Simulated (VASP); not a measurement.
Here is a VASP 6.6.1 calculation.

File INCAR:

```
SYSTEM = Ni5C2
PREC = Accurate
ENCUT = 520
EDIFF = 1E-6
ISMEAR = -1
SIGMA = 0.05
LREAL = .False.
LASPH = .True.
NELM = 100
ALGO = Fast
ISIF = 2
LWAVE = .False.
LCHARG = .False.
ISPIN = 2
MAGMOM = 1 1 1 1 1 0 0
LORBIT = 11
LMAXMIX = 4
GGA = ML
LUSE_VDW = .True.
AGGAC = 0.0
ZAB_VDW = -1.8867
NBANDS = 42
```

Contents of KPOINTS:

```
Automatic mesh
0
Gamma
  12 12 1
  0 0 0
```

POSCAR

```
Ni5C2
1.0
    2.4920000000      0.0000000000      0.0000000000
   -1.2460000000      2.1581353062      0.0000000000
    0.0000000000      0.0000000000     24.1360000000
Ni C
5 2
Direct
    0.0000000000      0.0000000000      0.2693072589
    0.3333333333      0.6666666667      0.3535797149
    0.6666666667      0.3333333333      0.4378521710
    0.0000000000      0.0000000000      0.5221246271
    0.3333333333      0.6666666667      0.6063970832
    0.3333333333      0.6666666667      0.7306927411
    0.6666666667      0.3333333333      0.7306927411
```

Potentials or basis: VASP PAW PBE potentials, release 64 (Ni, C).

Launch:

```console
$ cat potpaw_PBE.64/Ni/POTCAR potpaw_PBE.64/C/POTCAR > POTCAR
$ mpirun -np 1 vasp_std > vasp.out
```

Predict the largest force.

0.335 eV/Å.

Predict the band gap on the k mesh.

none (metal or under the smearing width).

Predict the net moment.

3.17 μB per cell.

Predict the site moments.

Ni +0.64, +0.65, +0.63, +0.66; C -0.00, +0.01 μB.

Forces on the atoms (eV/Å):
```
Ni   0.000  0.000 -0.335
Ni   0.000  0.000 -0.097
Ni   0.000  0.000  0.011
Ni   0.000  0.000  0.077
Ni   0.000  0.000  0.124
C    0.000  0.000  0.053
C    0.000  0.000  0.166
```

Caveat: the PAW data sets were made with another functional, which shifts forces and pressure a little.

Timing: the vdW-DF2 single point behind this (7 atoms in its input) took 10 min on one MPI rank of AMD EPYC 9R45 (Zen 5). The host was shared with other jobs, which can slow a run.
